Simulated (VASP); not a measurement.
# LuSe (I4/mmm) in VASP: notebook

LuSe is run at these levels: PBEsol; tasks: single point.

Program: VASP 6.6.1. These are calculated values, not measurements. Logs are shortened: lines on timing, memory, paths and dates and some standing lists are left out, and cuts for length are marked.

### Step 1. The cell of the first run

It takes space group I4/mmm (No. 139, tetragonal). The conventional cell has a = 4.032 Å, b = 4.032 Å, c = 5.369 Å, α = 90.00°, β = 90.00°, γ = 90.00°. Within 3.5 Å of Lu (site symmetry 4/mmm) lie 6 Se at 2.68 to 2.85 Å. Within 3.5 Å of Se (site symmetry 4/mmm) lie 6 Lu at 2.68 to 2.85 Å.

### Step 2. Single point, PBEsol (21.82 Å³/atom)

Input file INCAR:

```
SYSTEM = LuSe
ALGO     = Normal         ! electronic algorithm
EDIFF    = 1E-6           ! SCF threshold, eV
ENCUT    = 520            ! plane-wave cutoff, eV
GGA      = PS             ! functional
ISIF     = 2              ! what is computed and relaxed
ISMEAR   = 0              ! smearing method
LASPH    = .TRUE.         ! aspherical terms in the spheres
LCHARG   = .FALSE.        ! write CHGCAR
LREAL    = .FALSE.        ! projectors in reciprocal space
LWAVE    = .FALSE.        ! write WAVECAR
NBANDS   = 22             ! bands
NELM     = 80             ! most SCF steps
PREC     = Accurate       ! precision mode
SIGMA    = 0.15           ! smearing width, eV
```

Input file KPOINTS:

```
k-points
0
G
  16 16 16
  0 0 0
```

Input file POSCAR:

```
LuSe
1.0
    0.0000000000      2.8507748748      2.6842896221
    2.8507748748      0.0000000000      2.6842896221
    2.8507748748      2.8507748748      0.0000000000
Lu Se
1 1
Direct
    0.5000000000      0.5000000000      0.5000000000
    0.0000000000      0.0000000000      0.0000000000
```

Potentials or basis: VASP PAW PBE potentials, release 64 (Lu, Se).

On the command line:

```bash
$ cat potpaw_PBE.64/Lu/POTCAR potpaw_PBE.64/Se/POTCAR > POTCAR
$ mpirun -np 1 vasp_std > vasp.out
```

OUTCAR:

```text
SYSTEM = LuSe
   EDIFF = 1E-6
   ENCUT = 520
   GGA = PS
   ISIF = 2
   ISMEAR = 0
   LASPH = .TRUE.
   LREAL = .FALSE.
   NELM = 80
   PREC = Accurate

 ion  position               nearest neighbor table
   1  0.500  0.500  0.500-   2 2.68   2 2.68   2 2.85   2 2.85   2 2.85   2 2.85
   2  0.000  0.000  0.000-   1 2.68   1 2.68   1 2.85   1 2.85   1 2.85   1 2.85

  LATTYP: Found a body centered tetragonal cell.
 ALAT       =     4.0316044912
 C/A-ratio  =     1.3316234903

  Lattice vectors:

 A1 = (   0.0000000000,  -2.8507748748,  -2.6842896221)
 A2 = (   0.0000000000,   2.8507748748,  -2.6842896221)
 A3 = (   2.8507748748,   0.0000000000,   2.6842896221)

Analysis of symmetry for initial positions (statically):
=====================================================================
 Subroutine PRICEL returns:
 Original cell was already a primitive cell.

 Routine SETGRP: Setting up the symmetry group for a
 body centered tetragonal supercell.

 Subroutine GETGRP returns: Found 16 space group operations
 (whereof 16 operations were pure point group operations)
 out of a pool of 16 trial point group operations.

The static configuration has the point symmetry D_4h.

Analysis of symmetry for dynamics (positions and initial velocities):
=====================================================================
 Subroutine PRICEL returns:
 Original cell was already a primitive cell.

 Routine SETGRP: Setting up the symmetry group for a
 body centered tetragonal supercell.

 Subroutine GETGRP returns: Found 16 space group operations
 (whereof 16 operations were pure point group operations)
 out of a pool of 16 trial point group operations.

The dynamic configuration has the point symmetry D_4h.

 Subroutine INISYM returns: Found 16 space group operations
 (whereof 16 operations are pure point group operations),
 and found     1 'primitive' translations

----------------------------------------------------------------------------------------

                                     Primitive cell

  volume of cell :      43.6300

  direct lattice vectors                    reciprocal lattice vectors
     0.000000000  2.850774875  2.684289622    -0.175390910  0.175390910  0.186269021
     2.850774875  0.000000000  2.684289622     0.175390910 -0.175390910  0.186269021
     2.850774875  2.850774875  0.000000000     0.175390910  0.175390910 -0.186269021

  length of vectors
     3.915651691  3.915651691  4.031604491     0.310193635  0.310193635  0.310193635

  position of ions in fractional coordinates (direct lattice)
     0.500000000  0.500000000  0.500000000
     0.000000000  0.000000000  0.000000000

  ion indices of the primitive-cell ions
   primitive index   ion index
                 1           1
                 2           2

----------------------------------------------------------------------------------------

 KPOINTS: k-points

Automatic generation of k-mesh.
 Grid dimensions read from file:
 generate k-points for:   16   16   16

 Generating k-lattice:

  Cartesian coordinates                     Fractional coordinates (reciprocal lattice)
    -0.010961932  0.010961932  0.011641814     0.062500000  0.000000000  0.000000000
     0.010961932 -0.010961932  0.011641814     0.000000000  0.062500000  0.000000000
     0.010961932  0.010961932 -0.011641814     0.000000000  0.000000000  0.062500000

  Length of vectors
     0.019387102  0.019387102  0.019387102

  Shift w.r.t. Gamma in fractional coordinates (k-lattice)
     0.000000000  0.000000000  0.000000000

 Subroutine IBZKPT returns following result:
 ===========================================

 Found    349 irreducible k-points:

 Following reciprocal coordinates:
            Coordinates               Weight
  0.000000  0.000000  0.000000      1.000000
  0.062500 -0.000000  0.000000      8.000000
  0.125000 -0.000000  0.000000      8.000000
  0.187500 -0.000000  0.000000      8.000000
  0.250000 -0.000000  0.000000      8.000000
  0.312500 -0.000000  0.000000      8.000000
[... 16 lines left out ...]
 -0.125000  0.062500  0.000000      8.000000
 -0.062500  0.062500  0.000000      4.000000
 [... further k-points ...]
   k-points           NKPTS =    349   k-points in BZ     NKDIM =    349   number of bands    NBANDS=     22
   number of dos      NEDOS =    301   number of ions     NIONS =      2
   total plane-waves  NPLWV =  27000
   dimension x,y,z NGX =    30 NGY =   30 NGZ =   30
   dimension x,y,z NGXF=    60 NGYF=   60 NGZF=   60
   ions per type =               1   1
   NGX,Y,Z   is equivalent  to a cutoff of  12.74, 12.74, 12.37 a.u.
   NGXF,Y,Z  is equivalent  to a cutoff of  25.47, 25.47, 24.74 a.u.
 SYSTEM =  LuSe
   PREC   = accura    normal or accurate (medium, high low for compatibility)
   ISTART =      0    job   : 0-new  1-cont  2-samecut
   ICHARG =      2    charge: 1-file 2-atom 10-const
   ISPIN  =      1    spin polarized calculation?
   LNONCOLLINEAR =      F non collinear calculations
   LSORBIT =      F    spin-orbit coupling
   LASPH  =      T    aspherical Exc in radial PAW
   ENCUT  =  520.0 eV  38.22 Ry    6.18 a.u.   7.28  7.28  7.50*2*pi/ulx,y,z
   NELM   =     80;   NELMIN=  2; NELMDL= -5     # of ELM steps
   EDIFF  = 0.1E-05   stopping-criterion for ELM
   LREAL  =      F    real-space projection
   EDIFFG = 0.1E-04   stopping-criterion for IOM
   NSW    =      0    number of steps for IOM
   IBRION =     -1    ionic relax: 0-MD 1-quasi-New 2-CG
   NFREE  =      0    steps in history (QN), initial steepest desc. (CG)
   ISIF   =      2    stress and relaxation
   ISYM   =      2    0-nonsym 1-usesym 2-fastsym
   POTIM  = 0.5000    time-step for ionic-motion
   TEBEG  =    0.0;   TEEND  =   0.0 temperature during run
   PSTRESS=    0.0 pullay stress
   NELECT =      31.0000    total number of electrons
   NUPDOWN=      -1.0000    fix difference up-down
   EMIN   =  10.00;   EMAX   =-10.00  energy-range for DOS
   EFERMI =   0.00;   METHOD = LEGACY
   ISMEAR =     0;   SIGMA  =   0.15  broadening in eV -4-tet -1-fermi 0-gaus
   EFERMI_NEDOS =   21; number of points for ismear=-14 and -15
   IALGO  =     38    algorithm
   IMIX   =      4    mixing-type and parameters
     AMIX     =   0.40;   BMIX     =  1.00
     AMIX_MAG =   1.60;   BMIX_MAG =  1.00
  volume/ion in A,a.u.               =      21.82       147.21
  Fermi-wavevector in a.u.,A,eV,Ry     =   1.460832  2.760573 29.035249  2.134031
  Thomas-Fermi vector in A             =   2.577235
   LORBIT       =      0    0 simple, 1 ext, 2 COOP (PROOUT), +10 PAW based schemes
   GGA     = PS    functional components
   LHFCALC =     F    Hartree Fock is set to
   AEXX    =    0.0000 exact exchange contribution
   IVDW    =     0    specifies the selected vdW correction
   LEPSILON=     F    determine dielectric tensor
   LRPA    =     F    only Hartree local field effects (RPA)
 non-spin polarized calculation
 Gauss-broadening in eV      SIGMA  =   0.15
  energy-cutoff  :      520.00
  volume of cell :       43.63
 maximum number of plane-waves:      1194
 NGX is ok and might be reduce to    30
   NGX = 15   NGY = 15   NGZ = 15

 number of electron      30.9999990 magnetization

 Free energy of the ion-electron system (eV)
  ---------------------------------------------------
  ext. energy  EPLUGINS =         0.00000000
  ---------------------------------------------------
  free energy    TOTEN  =       -11.96376648 eV

  energy without entropy =      -11.95365464  energy(sigma->0) =      -11.95871056

 E-fermi :   5.6910     XC(G=0): -11.2085

 val. band max:        5.6887653825   @ k =  -0.1875   0.0625   0.0000
 cond. band min:       5.7026095489   @ k =  -0.4375   0.2500   0.0000
 fundamental gap:      0.0138441663
 Fermi energy:         5.6909639859

 k-point     1 :       0.0000    0.0000    0.0000
  band No.  band energies     occupation
      1     -51.6453      2.00000
      2     -22.3170      2.00000
      3     -22.3143      2.00000
      4     -22.3143      2.00000
      5     -10.1522      2.00000
      6      -0.5353      2.00000
[... 14 lines left out ...]
     21       6.9650      0.00000
     22      12.2130      0.00000

 k-point     2 :       0.0625   -0.0000    0.0000
  band No.  band energies     occupation
      1     -51.6451      2.00000
      2     -22.3232      2.00000
      3     -22.3158      2.00000
      4     -22.3153      2.00000
      5     -10.1104      2.00000
      6      -0.5404      2.00000
[... 14 lines left out ...]
     21       7.2168      0.00000
     22      12.3984      0.00000

 k-point     3 :       0.1250   -0.0000    0.0000
  band No.  band energies     occupation
      1     -51.6446      2.00000
      2     -22.3445      2.00000
      3     -22.3178      2.00000
      4     -22.3165      2.00000
      5      -9.9889      2.00000
      6      -0.5661      2.00000
[... 14 lines left out ...]
     21       7.8923      0.00000
     22      12.9051      0.00000

 k-point     4 :       0.1875   -0.0000    0.0000
  band No.  band energies     occupation
      1     -51.6438      2.00000
      2     -22.3763      2.00000
      3     -22.3217      2.00000
      4     -22.3173      2.00000
      5      -9.7998      2.00000
      6      -0.6280      2.00000
[... 14 lines left out ...]
     21       8.8049      0.00000
     22      13.4499      0.00000

 k-point     5 :       0.2500   -0.0000    0.0000
  band No.  band energies     occupation
      1     -51.6429      2.00000
      2     -22.4132      2.00000
      3     -22.3263      2.00000
      4     -22.3182      2.00000
      5      -9.5635      2.00000
      6      -0.7907      2.00000
[... 417 lines left out ...]
 k-point    22 :      -0.1875    0.0625    0.0000
  band No.  band energies     occupation
      1     -51.6434      2.00000
      2     -22.3834      2.00000
      3     -22.3266      2.00000
      4     -22.3209      2.00000
      5      -9.7343      2.00000
      6      -0.6600      2.00000
[... 14 lines left out ...]
     21       8.5479      0.00000
     22      13.4172      0.00000

 k-point    23 :      -0.1250    0.0625    0.0000
  band No.  band energies     occupation
      1     -51.6443      2.00000
      2     -22.3512      2.00000
      3     -22.3249      2.00000
      4     -22.3174      2.00000
      5      -9.9262      2.00000
      6      -0.5807      2.00000
[... 14 lines left out ...]
     21       7.6115      0.00000
     22      13.2089      0.00000

 k-point    24 :      -0.0625    0.0625    0.0000
  band No.  band energies     occupation
      1     -51.6449      2.00000
      2     -22.3291      2.00000
      3     -22.3220      2.00000
      4     -22.3154      2.00000
      5     -10.0560      2.00000
      6      -0.5478      2.00000
[... 14 lines left out ...]
     21       7.0579      0.00000
     22      12.6609      0.00000

 [... further k-points ...]

------------------------ aborting loop because EDIFF is reached ----------------------------------------

  FORCE on cell =-STRESS in cart. coord.  units (eV):
  Direction    XX          YY          ZZ          XY          YZ          ZX
  --------------------------------------------------------------------------------------
  -------------------------------------------------------------------------------------
  Total       -1.3208197     -1.3208197      2.3337961      0.0000000      0.0000000      0.0000000
  in kB      -48.5030346    -48.5030346     85.7014732      0.0000000      0.0000000      0.0000000
  external PRESSURE =      -3.7681987 kB  Pullay stress =       0.0000000 kB

 VOLUME and BASIS-vectors are now :
 -----------------------------------------------------------------------------
  energy-cutoff  :      520.00
  volume of cell :       43.63
      direct lattice vectors                 reciprocal lattice vectors
     0.000000000  2.850774875  2.684289622    -0.175390910  0.175390910  0.186269021
     2.850774875  0.000000000  2.684289622     0.175390910 -0.175390910  0.186269021
     2.850774875  2.850774875  0.000000000     0.175390910  0.175390910 -0.186269021

 POSITION                                       TOTAL-FORCE (eV/Angst)
 -----------------------------------------------------------------------------------
      2.85077      2.85077      2.68429        -0.000000      0.000000     -0.000000
      0.00000      0.00000      0.00000         0.000000      0.000000      0.000000
 -----------------------------------------------------------------------------------
    total drift:                                0.000000     -0.000000      0.000000

  FREE ENERGIE OF THE ION-ELECTRON SYSTEM (eV)
  ---------------------------------------------------
  free  energy   TOTEN  =       -11.9637664796 eV

  energy  without entropy=      -11.9536546409  energy(sigma->0) =      -11.95871056
```

Run time: 2.2 min. Hardware: 1 thread of Intel Xeon 6975P-C (Granite Rapids), shared host; peak memory 0.46 GiB.

What came out:

```yaml
Free_energy: -11.9638 eV
Pressure: -0.4 GPa
Band_gap_on_the_k_mesh: zero (an odd number of electrons rules out a gap without spin polarisation)
```

Levels at points of the mesh, in eV from the Fermi level:
| k point | band 12 | band 13 | band 14 | band 15 | band 16 | band 17 | band 18 | band 19 | band 20 | band 21 |
| --- | --- | --- | --- | --- | --- | --- | --- | --- | --- | --- |
| (0.00, 0.00, 0.00) | -6.04 | -2.97 | -2.97 | -2.81 | -0.41 | -0.41 | -0.17 | 0.15 | 0.50 | 1.27 |
| (0.50, 0.00, 0.00) | -6.04 | -6.04 | -5.17 | -5.17 | 1.54 | 2.49 | 2.69 | 2.84 | 5.15 | 5.96 |
| (0.50, 0.50, 0.00) | -6.04 | -5.80 | -4.24 | -4.24 | -2.41 | 1.00 | 2.10 | 3.66 | 3.66 | 4.32 |
| (0.50, 0.00, 0.50) | -6.06 | -6.05 | -3.93 | -3.92 | -2.38 | 1.03 | 1.99 | 3.54 | 3.91 | 4.12 |

Caveat: the stress differs along the axes, from -5 to 9 GPa; the PAW data sets were made with another functional, which shifts forces and pressure a little; spin-orbit coupling is left out, which moves the levels of the heavy elements; an odd number of electrons without spin polarisation forces a metal; a magnetic or distorted state may lie lower.

### Step 3. Single point, PBEsol (20.53 Å³/atom)

This run uses another cell than the first one, of 20.53 Å³/atom.

Input file INCAR:

```
SYSTEM = LuSe
ALGO = Normal ; EDIFF = 1E-6
ENCUT = 520 ; GGA = PS
ISIF = 2 ; ISMEAR = 0
LASPH = .True. ; LCHARG = .True.
LELF = .True. ; LREAL = .False.
LVHAR = .True. ; LWAVE = .False.
NBANDS = 22 ; NELM = 80
PREC = Accurate ; SIGMA = 0.15
```

Input file KPOINTS:

```
k-points
0
Gamma
  16 16 16
  0 0 0
```

Input file POSCAR:

```
LuSe
1.0
    0.0000000000      2.8123963018      2.5958417866
    2.8123963018      0.0000000000      2.5958417866
    2.8123963018      2.8123963018      0.0000000000
Lu Se
1 1
Direct
    0.5000000000      0.5000000000      0.5000000000
    0.0000000000      0.0000000000      0.0000000000
```

Potentials or basis: VASP PAW PBE potentials, release 64 (Lu, Se).

On the command line:

```bash
$ cat potpaw_PBE.64/Lu/POTCAR potpaw_PBE.64/Se/POTCAR > POTCAR
$ mpirun -np 1 vasp_std > vasp.out
```

It took 7.9 min on 1 thread of Intel Xeon 8259CL, shared host; peak memory 0.45 GiB.

The run converged. Its results:

```yaml
Free_energy: -11.8501 eV
Pressure: 6.7 GPa
Band_gap_on_the_k_mesh: zero (an odd number of electrons rules out a gap without spin polarisation)
```

Stress tensor (GPa, compression positive):
```
-1.50  0.00  0.00
 0.00 -1.50  0.00
 0.00  0.00 23.03
```

Levels at points of the mesh, in eV from the Fermi level:
```csv
k point,band 13,band 14,band 15,band 16,band 17,band 18,band 19,band 20
"(0.00, 0.00, 0.00)",-2.90,-2.90,-2.60,-0.54,-0.54,-0.09,0.26,0.44
"(0.50, 0.00, 0.00)",-5.90,-5.35,-5.34,1.69,2.62,2.95,3.10,5.31
"(0.50, 0.50, 0.00)",-5.70,-4.26,-4.26,-2.62,1.33,2.29,3.86,3.86
"(0.50, 0.00, 0.50)",-5.90,-3.83,-3.77,-2.57,1.23,2.25,3.73,4.22
```

Caveat: the stress differs along the axes, from -1 to 23 GPa; the PAW data sets were made with another functional, which shifts forces and pressure a little; spin-orbit coupling is left out, which moves the levels of the heavy elements; an odd number of electrons without spin polarisation forces a metal; a magnetic or distorted state may lie lower.

(Continued in part 2 of 2.)
